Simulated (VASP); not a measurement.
VASP, PAW. Band gap of Na₂S (antifluorite) (no spin-orbit coupling).

```tsv
level	band gap (eV)
PBE-D3(BJ) (own cell)	2.65
```

Question: Estimate the band gap from PBEsol (own cell), optB88-vdW (own cell), SCAN (own cell).

Answer: 
```
Property                 Value
---------------------  -------
PBEsol (own cell)      2.43 eV
optB88-vdW (own cell)  2.49 eV
SCAN (own cell)        3.11 eV
```

Only levels that ran to the end are used. Left out are those held back, those with too coarse a band path, GW runs whose mesh misses a band edge, hybrids' fits of cells that aren't cubic and levels without matching references; a question may draw on a part of the rest.

The compound is Na2S in the antifluorite structure.
